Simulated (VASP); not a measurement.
HgTe (zinc blende) is relaxed at rising pressure, each step from the one before. Symmetry mostly holds the structure type, and other phases were not tried. The mesh changes along the series and is coarser at 45 GPa, where a gap has opened; a change of mesh leaves a small step in the series.

```cif
data_HgTe
_chemical_formula_sum 'Hg1 Te1'
_space_group_name_H-M_alt 'P 1'
_space_group_IT_number 1
_cell_length_a 4.70495
_cell_length_b 4.70495
_cell_length_c 4.70495
_cell_angle_alpha 60.000
_cell_angle_beta 60.000
_cell_angle_gamma 60.000
loop_
_space_group_symop_operation_xyz
  'x, y, z'
loop_
_atom_site_label
_atom_site_type_symbol
_atom_site_fract_x
_atom_site_fract_y
_atom_site_fract_z
_atom_site_occupancy
Hg1 Hg 0.00000 0.00000 0.00000 1
Te1 Te 0.25000 0.25000 0.25000 1
```

Level of theory: PBE GGA, VASP's PBE PAW potentials (set 64) (plane waves; VASP 6.6.1). Settings: 500 eV cut-off, 10×10×10 Γ-centred mesh, first-order Methfessel-Paxton smearing of 0.10 eV (at 45 GPa an 8×8×8 mesh and Gaussian smearing of 0.05 eV), potentials Hg Te.

Unless said otherwise, spin-orbit coupling is left out, though it shifts the bands of the heavy elements here.

| P (GPa) | V (Å³/atom) | H − H(0) (eV/atom) | space group | gap on the mesh (eV) | k-mesh |
|---|---|---|---|---|---|
| 0 | 36.82 | 0.000 | F-43m | 0.00 | 10×10×10 |
| 5 | 33.01 | 1.084 | F-43m | 0.00 | 10×10×10 |
| 10 | 30.73 | 2.076 | F-43m | 0.00 | 10×10×10 |
| 20 | 27.76 | 3.893 | F-43m | 0.00 | 10×10×10 |
| 30 | 25.87 | 5.565 | F-43m | 0.00 | 11×11×11 |
| 45 | 23.90 | 7.892 | F-43m | 0.20 | 8×8×8 |

Pressures at which the relaxation failed are left out.
